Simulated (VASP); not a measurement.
Given:

```
VN
1.0
    0.00000     2.00320     2.00320
    2.00320     0.00000     2.00320
    2.00320     2.00320     0.00000
V N
1 1
Direct
  0.00000   0.00000   0.00000
  0.50000   0.50000   0.50000
```

All values below come from LDA (Ceperley-Alder, Perdew-Zunger), VASP's LDA PAW potentials (set 64) (plane waves; VASP). Run with 520 eV cut-off, 15×15×15 Γ-centred mesh, first-order Methfessel-Paxton smearing of 0.10 eV, potentials V_sv N.

### Question
Give the stress tensor in GPa (positive for a compressed cell).

### Answer

```
11.81   0.00   0.00
 0.00  11.81   0.00
 0.00   0.00  11.81
```
The pressure is its mean diagonal, 11.81 GPa.

The compound is VN in the rock salt structure, which distorts at low temperature. This cell is one point of a volume scan, at 0.97 of the reference volume. The run is not spin-polarised, so no magnetic state was tried. VASP warned that the highest band is occupied, so more bands are needed.
